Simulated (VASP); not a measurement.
# Adsorption sites of OH on Ag(100)

Aim: adsorption energies of OH on the high-symmetry sites of Ag(100), at a coverage of 1/4.

Program: VASP 6.6.1. Level of theory: PBEsol; plane waves and PAW (Ag), in the first sound run; inputs show where later runs differ. Results are calculated unless marked as measured.

**1. The structure**

It takes space group Fm-3m (No. 225, cubic). The conventional cell has a = 4.090 Å, b = 4.090 Å, c = 4.090 Å, α = 90.00°, β = 90.00°, γ = 90.00°. Nearest to Ag lie 12 Ag at 2.89 Å.

**2. The bulk reference, job relaxation, k-mesh 16×16×16**

The bulk crystal is relaxed first, so that the slabs are cut at this functional's lattice.

The input, INCAR:

```
SYSTEM = Ag
PREC = Accurate
ENCUT = 570
EDIFF = 1E-06
NELM = 120
ISMEAR = 1
SIGMA = 0.15
LREAL = .FALSE.
ALGO = Normal
GGA = PS
NBANDS = 11
LASPH = .TRUE.
LORBIT = 11
LWAVE = .FALSE.
LCHARG = .FALSE.
KPAR = 4
IBRION = 2
NSW = 30
ISIF = 3
EDIFFG = -0.01
POTIM = 0.4
```

The input, POSCAR:

```
Ag
1.0
    0.0000000000      2.0450000000      2.0450000000
    2.0450000000      0.0000000000      2.0450000000
    2.0450000000      2.0450000000      0.0000000000
Ag
1
Direct
    0.0000000000      0.0000000000      0.0000000000
```

The input, KPOINTS:

```
Automatic mesh
0
Gamma
16 16 16
0 0 0
```

PAW data sets: Ag (PBE family, release 64).

On the command line:

```bash
$ mpirun -np 4 vasp_std
```

What it wrote:

```text
[banner, memory and clock lines left out]
running    4 mpi-ranks, on    1 nodes
 distrk:  each k-point on    1 cores,    4 groups
 distr:  one band on    1 cores,    1 groups

 POSCAR found type information on POSCAR Ag
 POSCAR found :  1 types and       1 ions
|                                                                             |
|               ----> ADVICE to this user running VASP <----                  |
|                                                                             |
|     You enforced a specific xc type in the INCAR file but a different       |
|     [... a line on the potential file left out ...]
|     I HOPE YOU KNOW WHAT YOU ARE DOING!                                     |
|                                                                             |

 LDA part: xc-table for (Slater+PW92), standard interpolation
 POSCAR, INCAR and KPOINTS ok, starting setup
 FFT: planning ... GRIDC
 FFT: planning ... GRID_SOFT
 FFT: planning ... GRID
 WAVECAR not read
 entering main loop
       N       E                     dE             d eps       ncg     rms          rms(c)
DAV:   1     0.516599437234E+02    0.51660E+02   -0.58991E+03  3214   0.974E+02
DAV:   2    -0.291689291549E+01   -0.54577E+02   -0.51886E+02  3541   0.205E+02
DAV:   3    -0.365332340233E+01   -0.73643E+00   -0.73610E+00  3642   0.259E+01
DAV:   4    -0.365550490821E+01   -0.21815E-02   -0.21814E-02  3487   0.145E+00
DAV:   5    -0.365552205279E+01   -0.17145E-04   -0.17144E-04  3615   0.118E-01    0.551E+00
DAV:   6    -0.331953050391E+01    0.33599E+00   -0.14565E+00  3358   0.113E+01    0.330E+00
DAV:   7    -0.330985689485E+01    0.96736E-02   -0.10520E-02  3613   0.100E+00    0.188E+00
DAV:   8    -0.330590692763E+01    0.39500E-02   -0.72881E-04  3448   0.208E-01    0.873E-02
DAV:   9    -0.330591518887E+01   -0.82612E-05   -0.94578E-06  3598   0.241E-02    0.162E-02
DAV:  10    -0.330591745828E+01   -0.22694E-05   -0.22443E-06  3554   0.139E-02    0.392E-03
DAV:  11    -0.330591727843E+01    0.17985E-06   -0.64558E-08  1817   0.229E-03
   1 F= -.33059173E+01 E0= -.33057623E+01  d E =-.330592E+01
 curvature:   0.00 expect dE= 0.000E+00 dE for cont linesearch  0.000E+00
 trial: gam= 0.00000 g(F)=  0.188E-63 g(S)=  0.133E-01 ort = 0.000E+00 (trialstep = 0.100E+01)
 search vector abs. value=  0.133E-01
 bond charge predicted
       N       E                     dE             d eps       ncg     rms          rms(c)
DAV:   1    -0.355256066774E+01   -0.24664E+00   -0.39328E+00  3334   0.211E+01    0.312E+00
DAV:   2    -0.331589602755E+01    0.23666E+00   -0.10033E+00  3295   0.934E+00    0.816E-01
DAV:   3    -0.331144654467E+01    0.44495E-02   -0.78981E-03  3613   0.784E-01    0.530E-01
DAV:   4    -0.331017711454E+01    0.12694E-02   -0.20816E-03  3382   0.340E-01    0.524E-02
DAV:   5    -0.331016828094E+01    0.88336E-05   -0.13092E-05  3487   0.324E-02    0.254E-02
DAV:   6    -0.331017105877E+01   -0.27778E-05   -0.10262E-06  3492   0.857E-03    0.287E-03
DAV:   7    -0.331017116206E+01   -0.10329E-06   -0.29820E-08  1790   0.153E-03
   2 F= -.33101712E+01 E0= -.33099846E+01  d E =-.425388E-02
 trial-energy change:   -0.004254  1 .order   -0.003962   -0.013288    0.005364
 step:   0.7309(harm=  0.7124)  dis= 0.00000  next Energy=    -3.310887 (dE=-0.497E-02)
 bond charge predicted
       N       E                     dE             d eps       ncg     rms          rms(c)
DAV:   1    -0.332812085620E+01   -0.17950E-01   -0.28591E-01  3337   0.580E+00    0.843E-01
DAV:   2    -0.331141210026E+01    0.16709E-01   -0.64902E-02  3298   0.242E+00    0.271E-01
DAV:   3    -0.331100011972E+01    0.41198E-03   -0.89152E-04  3646   0.266E-01    0.179E-01
DAV:   4    -0.331088833138E+01    0.11179E-03   -0.14215E-04  3400   0.985E-02    0.806E-03
DAV:   5    -0.331088866978E+01   -0.33840E-06   -0.21247E-06  3456   0.129E-02
   3 F= -.33108887E+01 E0= -.33107134E+01  d E =-.497139E-02
 curvature:  -0.35 expect dE=-0.179E-05 dE for cont linesearch -0.179E-05
 trial: gam= 0.00000 g(F)=  0.376E-61 g(S)=  0.505E-05 ort =-0.259E-03 (trialstep = 0.946E+00)
 search vector abs. value=  0.505E-05
 reached required accuracy - stopping structural energy minimisation
```

Elapsed: 16 s, on 4 MPI ranks of Intel Xeon Platinum 8488C (Sapphire Rapids), shared host; peak memory 0.67 GiB; 63 s of CPU time.

Lines that name or quote the potential files are left out of all logs, and their timing lines are given in words.

From OUTCAR (step 2):

```text
ion  position               nearest neighbor table
   1  0.000  0.000  0.000-

  LATTYP: Found a face centered cubic cell.
 ALAT       =     4.0900000000

 Subroutine GETGRP returns: Found 48 space group operations
 (whereof 48 operations were pure point group operations)

The static configuration has the point symmetry O_h .

 Found    145 irreducible k-points:

   k-points           NKPTS =    145   k-points in BZ     NKDIM =    145   number of bands    NBANDS=     11

   dimension x,y,z NGX =    24 NGY =   24 NGZ =   24
   dimension x,y,z NGXF=    48 NGYF=   48 NGZF=   48

   ENCUT  =  570.0 eV  41.89 Ry    6.47 a.u.   5.63  5.63  5.63*2*pi/ulx,y,z

   NELECT =      11.0000    total number of electrons

 k-points in reciprocal lattice and weights: Automatic mesh
   0.00000000  0.00000000  0.00000000       0.000
   0.06250000  0.00000000  0.00000000       0.002
   0.12500000  0.00000000  0.00000000       0.002
   0.18750000  0.00000000  0.00000000       0.002
   0.25000000  0.00000000  0.00000000       0.002
   0.31250000  0.00000000  0.00000000       0.002
   0.37500000  0.00000000  0.00000000       0.002
   0.43750000  0.00000000  0.00000000       0.002
   0.50000000  0.00000000  0.00000000       0.001
[...]
-0.31250000  0.50000000  0.18750000       0.003
  -0.25000000  0.50000000  0.25000000       0.001

 average (electrostatic) potential at core
       1 -70.4446

 E-fermi :   8.5217

 k-point     1 :       0.0000    0.0000    0.0000
  band No.  band energies     occupation
    ...
      2       3.7269      2.00000
      3       3.7269      2.00000
      4       3.7269      2.00000
      5       4.8224      2.00000
      6       4.8224      2.00000
      7      24.6309      0.00000
      8      28.3562      0.00000
      9      28.3562      0.00000
     10      28.3562      0.00000
     11      33.2404      0.00000

 k-point     2 :       0.0625    0.0000    0.0000
  band No.  band energies     occupation
    ...
      2       3.6965      2.00000
      3       3.7625      2.00000
      4       3.7625      2.00000
      5       4.8085      2.00000
      6       4.8085      2.00000
      7      24.6662      0.00000
      8      27.3336      0.00000
      9      28.4183      0.00000
     10      28.4183      0.00000
     11      33.3464      0.00000

 k-point     3 :       0.1250    0.0000    0.0000
  band No.  band energies     occupation
    ...
      2       3.6308      2.00000
      3       3.8508      2.00000
      4       3.8508      2.00000
      5       4.7852      2.00000
      6       4.7852      2.00000
      7      24.2590      0.00000
      8      25.8327      0.00000
      9      28.5658      0.00000
     10      28.5658      0.00000
     11      32.3290      0.00000

  Total        0.0066018      0.0066018      0.0066018     -0.0000000      0.0000000     -0.0000000
  in kB        0.6364657      0.6364657      0.6364657     -0.0000000      0.0000000     -0.0000000
  external PRESSURE =       0.6364657 kB  Pullay stress =       0.0000000 kB

  energy-cutoff  :      570.00
  volume of cell :       16.62
      direct lattice vectors                 reciprocal lattice vectors
     0.000000000  2.025457857  2.025457857    -0.246857765  0.246857765  0.246857765
     2.025457857  0.000000000  2.025457857     0.246857765 -0.246857765  0.246857765
     2.025457857  2.025457857  0.000000000     0.246857765  0.246857765 -0.246857765

 POSITION                                       TOTAL-FORCE (eV/Angst)
 -----------------------------------------------------------------------------------
      0.00000      0.00000      0.00000        -0.000000     -0.000000      0.000000
 -----------------------------------------------------------------------------------
    total drift:                               -0.000000     -0.000000      0.000000

  FREE ENERGIE OF THE ION-ELECTRON SYSTEM (eV)
  ---------------------------------------------------
  free  energy   TOTEN  =        -3.3108886698 eV

  energy  without entropy=       -3.3103627514  energy(sigma->0) =       -3.31071336

 reached required accuracy - stopping structural energy minimisation

 total charge
# of ion       s       p       d       tot
------------------------------------------
    1        0.425   0.319   9.148   9.892

[... 3 further parts left out ...]
```

CONTCAR:

```
Ag
   1.00000000000000
     0.0000000000000000    2.0254578570050130    2.0254578570050130
     2.0254578570050130    0.0000000000000000    2.0254578570050130
     2.0254578570050130    2.0254578570050130    0.0000000000000000
  Ag
     1
Direct
     0.0000000000000000    0.0000000000000000    0.0000000000000000
```

This run has no spin polarisation. Its electron count is odd, so without a moment it is a metal by construction. The PAW data sets were made with PBE, which is usual practice but a small mismatch for other functionals. The run keeps the 48 symmetry operations of its start, so it cannot find a distortion of lower symmetry.

The steps of the relaxation:

```tsv
step	energy less that of the first step (eV)	largest force (eV/Å)	pressure (GPa)	volume (Å³)
1	0.0000	0.0000	-3.17	17.10
2	-0.0043	0.0000	1.33	16.44
3	-0.0050	0.0000	0.06	16.62
```

```tsv
conventional cell, symmetrised	before	after	change
a (Å)	4.090	4.051	-1.0 %
b (Å)	4.090	4.051	-1.0 %
c (Å)	4.090	4.051	-1.0 %
volume (Å³/atom)	17.10	16.62	-2.8 %
```

Final coordinates:

```cif
data_structure
_symmetry_space_group_name_H-M 'P 1'
_symmetry_Int_Tables_number 1
_cell_length_a 2.8644
_cell_length_b 2.8644
_cell_length_c 2.8644
_cell_angle_alpha 60.000
_cell_angle_beta 60.000
_cell_angle_gamma 60.000
_cell_volume 16.62
loop_
_atom_site_label
_atom_site_type_symbol
_atom_site_fract_x
_atom_site_fract_y
_atom_site_fract_z
_atom_site_occupancy
Ag1 Ag 0.00000 0.00000 0.00000 1
```

Numbers from this step:

```
electronic cycles       : 23
electrons               : 11
free energy (TOTEN)     : -3.311 eV
energy at zero smearing : -3.311 eV
Fermi energy            : 8.522 eV
metallic                : yes
```

The run ended after 3 ionic steps, 0.005 eV below its first step, once forces and stress met EDIFFG = -0.01.

Energy at zero smearing: -3.31071 eV.

**3. The bulk reference, job self-consistent run, k-mesh 20×20×20**

The input, INCAR:

```
SYSTEM = Ag
PREC = Normal
ENCUT = 440
EDIFF = 1E-06
NELM = 120
ISMEAR = 1
SIGMA = 0.15
LREAL = .FALSE.
ALGO = Fast
GGA = PS
NBANDS = 11
LASPH = .TRUE.
LORBIT = 11
LWAVE = .FALSE.
LCHARG = .FALSE.
KPAR = 4
```

The input, POSCAR:

```
Ag
1.0
    0.0000000000      2.0254578570      2.0254578570
    2.0254578570      0.0000000000      2.0254578570
    2.0254578570      2.0254578570      0.0000000000
Ag
1
Direct
    0.0000000000      0.0000000000      0.0000000000
```

The input, KPOINTS:

```
Automatic mesh
0
Gamma
20 20 20
0 0 0
```

On the command line:

```bash
$ mpirun -np 4 vasp_std
```

What it wrote:

```text
[banner, memory and clock lines left out]
running    4 mpi-ranks, on    1 nodes
[...]
[... a notice as in an earlier step ...]

 LDA part: xc-table for (Slater+PW92), standard interpolation
 POSCAR, INCAR and KPOINTS ok, starting setup
[...]
entering main loop
       N       E                     dE             d eps       ncg     rms          rms(c)
DAV:   1     0.444586459874E+02    0.44459E+02   -0.50867E+03  5744   0.790E+02
DAV:   2    -0.304045118619E+01   -0.47499E+02   -0.45196E+02  6283   0.185E+02
DAV:   3    -0.366806756285E+01   -0.62762E+00   -0.62731E+00  6363   0.230E+01
DAV:   4    -0.366985059215E+01   -0.17830E-02   -0.17830E-02  6196   0.129E+00
[...]
RMM:   9    -0.331131236633E+01    0.18345E-04   -0.17278E-04  6651   0.123E-01    0.669E-02
RMM:  10    -0.331130992270E+01    0.24436E-05   -0.27800E-05  6592   0.441E-02    0.284E-02
RMM:  11    -0.331131006882E+01   -0.14613E-06   -0.70594E-06  5536   0.177E-02
   1 F= -.33113101E+01 E0= -.33113651E+01  d E =0.165181E-03
```

The job ended after 6.2 s (4 MPI ranks; peak memory 0.54 GiB; 22 s of CPU time).

OUTCAR, selected parts (step 3):

```text
  Total        0.0269693      0.0269693      0.0269693      0.0000000      0.0000000     -0.0000000
  in kB        2.6000402      2.6000402      2.6000402      0.0000000      0.0000000     -0.0000000
  external PRESSURE =       2.6000402 kB  Pullay stress =       0.0000000 kB

 POSITION                                       TOTAL-FORCE (eV/Angst)
 -----------------------------------------------------------------------------------
      0.00000      0.00000      0.00000         0.000000      0.000000      0.000000
 -----------------------------------------------------------------------------------
    total drift:                                0.000000      0.000000      0.000000

  FREE ENERGIE OF THE ION-ELECTRON SYSTEM (eV)
  ---------------------------------------------------
  free  energy   TOTEN  =        -3.3113100688 eV

  energy  without entropy=       -3.3114752499  energy(sigma->0) =       -3.31136513

[... 3 further parts left out ...]
[key lines of the parts left out:]
E-fermi :   8.5751
```

Numbers from this step:

```
electronic cycles : 11
Fermi energy      : 8.575 eV
```

Energy at zero smearing: -3.31137 eV.

The run ends at a pressure of 0.26 GPa.

(Continued in part 2 of 6.)

[Lines on the potential files, build, host, timing and source positions are cut from VASP's logs without a mark.]

[Logs are printed without paths, hosts, clocks, repeated set-up lines and the standing remarks that a program may print on its own settings, such as how far it seeks lower states.]

[Hosts, paths, dates, database ids (printed as entryN), source tags and the programs' standing remarks are cut or masked in the printed files.]

[Runs that stopped without an error message from VASP are left out.]

[In band tables of VASP the shares of atoms and orbitals are scaled to a sum of 1 inside the atoms' spheres.]
